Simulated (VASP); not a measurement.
A run of VASP 6.6.1 is set up as follows.

The input INCAR:

```
SYSTEM = Zr2OF2
ALGO = Normal
EDIFF = 1E-6
ENCUT = 520
GGA = PE
ISIF = 2
ISMEAR = 0
LASPH = .TRUE.
LCHARG = .FALSE.
LREAL = .FALSE.
LWAVE = .FALSE.
NBANDS = 55
NELM = 100
PREC = Accurate
SIGMA = 0.2
```

File KPOINTS:

```
k-points
0
G
  6 4 4
  0 0 0
```

The input POSCAR:

```
Zr2OF2
1.0
    1.7369074114     -3.0051870390      0.0141680167
   -5.2262285541     -3.0140996922      0.0073063526
   -0.0075115903      0.0312808280     -7.5435174382
Zr O F
4 2 4
Direct
    0.5024373673      0.5008008578      0.8256204423
    1.0025132769      1.0008163631      0.8255170946
    0.4963137145      0.8325754061      0.4919268292
    0.9967844751      0.3325869884      0.4919392572
    0.5013241428      0.8333565399      0.7713294144
    1.0012616508      0.3334303924      0.7713496883
    0.0047892264      0.6673965574      0.9829203229
    0.5048668722      0.1673460459      0.9828272947
    0.4942937507      0.4989712140      0.3182761789
    0.9954155232      0.9993863016      0.3182934776
```

Potentials or basis: VASP PAW PBE potentials, release 64 (Zr_sv, O, F).

Command:

```sh
$ cat potpaw_PBE.64/Zr_sv/POTCAR potpaw_PBE.64/O/POTCAR potpaw_PBE.64/F/POTCAR > POTCAR
$ mpirun -np 1 vasp_std > vasp.out
```

(1) What does it give for the band gap on the k mesh?

(2) Predict the largest force.

(3) Predict the pressure.

Answers

(1) 0.02 eV.

(2) 0.021 eV/Å.

(3) 0.1 GPa.

Caveat: the smearing spreads over this small gap.

Time and hardware: the PBE single point behind this (10 atoms in its input) needed 19 min of wall time on one MPI rank of Intel Xeon 8259CL. The host was shared with other jobs, which can slow a run.
